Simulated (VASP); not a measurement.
All values below come from PBEsol GGA, VASP's PBE PAW potentials (set 64) (plane waves; VASP).

Gaps are without spin-orbit coupling.

Question: Order these relaxed crystals by band gap, smallest first: ZrO2, Fm-3m (225); ZnCdSe2, P-4m2 (115); CeO2, Fm-3m (225); TePb2Se, R-3m (166).

Answer: TePb2Se, R-3m (166) (0.41 eV), ZnCdSe2, P-4m2 (115) (0.73 eV), CeO2, Fm-3m (225) (1.96 eV), ZrO2, Fm-3m (225) (3.31 eV)
